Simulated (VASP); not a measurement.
Level of theory: PBE GGA, VASP's PBE PAW potentials (set 64) (plane waves; VASP).

Gaps are without spin-orbit coupling.

Q: Order these relaxed crystals by band gap, smallest first: TlBr, Pm-3m (221); AgCl, Fm-3m (225); Bi2Se3, R-3m (166); 4H-SiC, P6_3mc (186).

A: Bi2Se3, R-3m (166) (0.57 eV), AgCl, Fm-3m (225) (0.92 eV), TlBr, Pm-3m (221) (1.99 eV), 4H-SiC, P6_3mc (186) (2.22 eV)
